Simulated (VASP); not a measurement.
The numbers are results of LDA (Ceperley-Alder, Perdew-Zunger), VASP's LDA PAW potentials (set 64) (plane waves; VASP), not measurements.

A VASP calculation is set up with these files.

KPOINTS:
```
Automatic mesh
0
Gamma
7 7 7
0 0 0
```

INCAR:
```
SYSTEM = GaAs
PREC = Accurate; ENCUT = 400; LREAL = F
LASPH = T
EDIFF = 1E-6; NELM = 100; ALGO = Normal
LMAXMIX = 4
ISMEAR = 0; SIGMA = 0.05
IBRION = 2; NSW = 60; ISIF = 3
EDIFFG = -0.01
LWAVE = F; LCHARG = F
```

**POSCAR**
```
GaAs
1
    0.0000000000     2.8028204688     2.8028204688
    2.8028204688     0.0000000000     2.8028204688
    2.8028204688     2.8028204688    -0.0000000000
Ga As
1 1
Direct
  0.0000000000   0.0000000000   0.0000000000
  0.2500000000   0.2500000000   0.2500000000
```

POTCAR, in this order: Ga_d As (LDA.64 set). Program: vasp_std.

Output of the run:

OSZICAR:
```
       N       E                     dE             d eps       ncg     rms          rms(c)
DAV:   1     0.725704507339E+02    0.72570E+02   -0.81043E+03   520   0.165E+03
DAV:   2    -0.432858998549E+01   -0.76899E+02   -0.73743E+02   550   0.291E+02
DAV:   3    -0.978120981776E+01   -0.54526E+01   -0.54284E+01   665   0.709E+01
DAV:   4    -0.986568475266E+01   -0.84475E-01   -0.84442E-01   594   0.968E+00
DAV:   5    -0.986714783751E+01   -0.14631E-02   -0.14630E-02   630   0.106E+00    0.308E+00
DAV:   6    -0.967670931268E+01    0.19044E+00   -0.27207E-01   809   0.102E+01    0.182E+00
DAV:   7    -0.963296577209E+01    0.43744E-01   -0.78589E-02   664   0.229E+00    0.524E-01
DAV:   8    -0.962982728759E+01    0.31385E-02   -0.99111E-03   605   0.131E+00    0.109E-01
DAV:   9    -0.962979349421E+01    0.33793E-04   -0.79547E-04   628   0.352E-01    0.441E-02
DAV:  10    -0.962979675126E+01   -0.32570E-05   -0.42601E-05   707   0.866E-02    0.234E-02
DAV:  11    -0.962980169972E+01   -0.49485E-05   -0.73372E-06   570   0.443E-02    0.202E-03
DAV:  12    -0.962980157431E+01    0.12542E-06   -0.45394E-07   350   0.109E-02
   1 F= -.96298016E+01 E0= -.96298016E+01  d E =-.962980E+01
```

**OUTCAR**
```
------------------------ aborting loop because EDIFF is reached ----------------------------------------
  FORCE on cell =-STRESS in cart. coord.  units (eV):
  Direction    XX          YY          ZZ          XY          YZ          ZX
  --------------------------------------------------------------------------------------
  Total       -0.0059897     -0.0059897     -0.0059897     -0.0000000      0.0000000     -0.0000000
  in kB       -0.2179212     -0.2179212     -0.2179212     -0.0000000      0.0000000     -0.0000000
  external PRESSURE =      -0.2179212 kB  Pullay stress =       0.0000000 kB
  volume of cell :       44.04
      direct lattice vectors                 reciprocal lattice vectors
     0.000000000  2.802820469  2.802820469    -0.178391733  0.178391733  0.178391733
     2.802820469  0.000000000  2.802820469     0.178391733 -0.178391733  0.178391733
     2.802820469  2.802820469  0.000000000     0.178391733  0.178391733 -0.178391733
  FREE ENERGIE OF THE ION-ELECTRON SYSTEM (eV)
  ---------------------------------------------------
  free  energy   TOTEN  =        -9.6298015743 eV

  energy  without entropy=       -9.6298015743  energy(sigma->0) =       -9.62980157

 reached required accuracy - stopping structural energy minimisation
```
(Selected blocks of OUTCAR.)

File OUTCAR:
```
 val. band max:        4.0526385035   @ k =   0.0000   0.0000   0.0000

 cond. band min:       4.5761417095   @ k =   0.0000   0.0000   0.0000


 Fermi energy:         4.3235501487

 k-point     1 :       0.0000    0.0000    0.0000
  band No.  band energies     occupation
      1     -10.9289      2.00000
      2     -10.9289      2.00000
      3     -10.9289      2.00000
      4     -10.8445      2.00000
      5     -10.8445      2.00000
      6      -8.8990      2.00000
      7       4.0526      2.00000
      8       4.0526      2.00000
      9       4.0526      2.00000
     10       4.5761      0.00000
     11       7.7289      0.00000
     12       7.7289      0.00000
     13       7.7289      0.00000

 k-point     2 :       0.1429    0.0000    0.0000
  band No.  band energies     occupation
      1     -10.9475      2.00000
      2     -10.9240      2.00000
      3     -10.9240      2.00000
      4     -10.8447      2.00000
      5     -10.8447      2.00000
      6      -8.6532      2.00000
      7       1.7117      2.00000
      8       3.7413      2.00000
      9       3.7413      2.00000
     10       5.6675      0.00000
     11       8.1768      0.00000
     12       8.1768      0.00000
     13       8.4023      0.00000

 k-point     3 :       0.2857    0.0000    0.0000
  band No.  band energies     occupation
      1     -10.9841      2.00000
      2     -10.9145      2.00000
      3     -10.9145      2.00000
      4     -10.8436      2.00000
      5     -10.8436      2.00000
      6      -7.9834      2.00000
      7      -0.7712      2.00000
      8       3.2248      2.00000
      9       3.2248      2.00000
     10       5.3423      0.00000
     11       8.6834      0.00000
     12       8.6834      0.00000
     13      10.5819      0.00000

 k-point     4 :       0.4286    0.0000    0.0000
  band No.  band energies     occupation
      1     -11.0102      2.00000
      2     -10.9087      2.00000
      3     -10.9087      2.00000
...
```

The compound is GaAs in the zinc blende structure. It was relaxed first. The start is the result of an earlier pass.
